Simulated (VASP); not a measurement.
The input files of a VASP run:

### INCAR
```
SYSTEM = TiN
PREC = Accurate
ENCUT = 520
EDIFF = 1E-6
NELM = 100
ALGO = Normal
LREAL = .FALSE.
LASPH = .TRUE.
ISMEAR = 1
SIGMA = 0.1
GGA = PE
LMAXMIX = 4
LWAVE = .FALSE.
LCHARG = .FALSE.
ISIF = 2
IBRION = 2
NSW = 0
EDIFFG = -0.01
```

**KPOINTS**
```
Automatic mesh
0
Gamma
11 11 11
0 0 0
```

File POSCAR:
```
TiN
1
    0.0000000000     2.1200000000     2.1200000000
    2.1200000000     0.0000000000     2.1200000000
    2.1200000000     2.1200000000     0.0000000000
Ti N
1 1
Direct
 -0.0165094340   0.0165094340   0.0400943396
  0.5000000000   0.5000000000   0.5000000000
```

POTCAR, in this order: Ti_sv N (PBE.64 set). Program: vasp_std.

Output of the run:

standard output:
```
 POSCAR found type information on POSCAR TiN
 POSCAR found :  2 types and       2 ions
 Reading from existing POTCAR
 Reading from existing POTCAR
 LDA part: xc-table for (Slater+PW92), standard interpolation
 POSCAR, INCAR and KPOINTS ok, starting setup
 WAVECAR not read
 entering main loop
       N       E                     dE             d eps       ncg     rms          rms(c)
DAV:   1     0.135387837967E+03    0.13539E+03   -0.84253E+03  8792   0.168E+03
DAV:   2    -0.116543077262E+02   -0.14704E+03   -0.14073E+03  9184   0.418E+02
DAV:   3    -0.240143928607E+02   -0.12360E+02   -0.12027E+02 10888   0.115E+02
DAV:   4    -0.246740581602E+02   -0.65967E+00   -0.65382E+00 12376   0.253E+01
DAV:   5    -0.246893897754E+02   -0.15332E-01   -0.15327E-01 11252   0.360E+00    0.187E+01
DAV:   6    -0.198523855940E+02    0.48370E+01   -0.31553E+01 10992   0.718E+01    0.672E+00
DAV:   7    -0.195707334086E+02    0.28165E+00   -0.33769E+00 10500   0.237E+01    0.499E+00
DAV:   8    -0.196066274716E+02   -0.35894E-01   -0.85883E-01  9400   0.135E+01    0.289E+00
DAV:   9    -0.195471105155E+02    0.59517E-01   -0.15863E-01  9688   0.621E+00    0.109E+00
DAV:  10    -0.195429006524E+02    0.42099E-02   -0.63683E-02  9656   0.383E+00    0.453E-01
DAV:  11    -0.195417698323E+02    0.11308E-02   -0.58878E-03 10256   0.113E+00    0.114E-01
DAV:  12    -0.195417011536E+02    0.68679E-04   -0.75868E-04 12172   0.429E-01    0.361E-02
DAV:  13    -0.195416942530E+02    0.69006E-05   -0.99247E-05 11100   0.135E-01    0.939E-03
DAV:  14    -0.195416943462E+02   -0.93146E-07   -0.42975E-06 10228   0.247E-02
   1 F= -.19541694E+02 E0= -.19541615E+02  d E =-.238650E-03
```

OUTCAR:
```
------------------------ aborting loop because EDIFF is reached ----------------------------------------
  FORCE on cell =-STRESS in cart. coord.  units (eV):
  Direction    XX          YY          ZZ          XY          YZ          ZX
  --------------------------------------------------------------------------------------
  Total        0.9231649      0.3999226      0.2820975     -0.0560408      0.0000000      0.0000000
  in kB       77.6161864     33.6239634     23.7176858     -4.7116986      0.0000000      0.0000000
  external PRESSURE =      44.9859452 kB  Pullay stress =       0.0000000 kB
  volume of cell :       19.06
      direct lattice vectors                 reciprocal lattice vectors
     0.000000000  2.120000000  2.120000000    -0.235849057  0.235849057  0.235849057
     2.120000000  0.000000000  2.120000000     0.235849057 -0.235849057  0.235849057
     2.120000000  2.120000000  0.000000000     0.235849057  0.235849057 -0.235849057
 POSITION                                       TOTAL-FORCE (eV/Angst)
 -----------------------------------------------------------------------------------
      0.12000      2.17000      2.12000        -1.232275     -0.509130      0.000000
      2.12000      2.12000      2.12000         1.232275      0.509130      0.000000
 -----------------------------------------------------------------------------------
    total drift:                                0.000185      0.000004      0.000000
  FREE ENERGIE OF THE ION-ELECTRON SYSTEM (eV)
  ---------------------------------------------------
  free  energy   TOTEN  =       -19.5416943462 eV

  energy  without entropy=      -19.5414556960  energy(sigma->0) =      -19.54161480
```
(Selected blocks of OUTCAR.)

Problem. The run ends quietly. Is anything wrong with it?

Solution. The cause: NSW = 0, so the ions never move. The run ends without an error. Against the sound run, the energy per atom (σ→0) increases by 0.043 eV/atom; the pressure rises by 2.59 GPa; the largest force rises by 1.329 eV/Å. To mend it, set NSW = 40.

The mended run (PBE GGA, plane waves, VASP's PBE PAW potentials (set 64)) converges, and its OSZICAR ends with
```
   3 F= -.19627624E+02 E0= -.19627127E+02  d E =-.859301E-01
```

The compound is TiN in the rock salt structure. The cell was not relaxed at this level, atoms are displaced from their ideal sites. The electron count is odd and the run is not spin-polarised, which forces a metal.
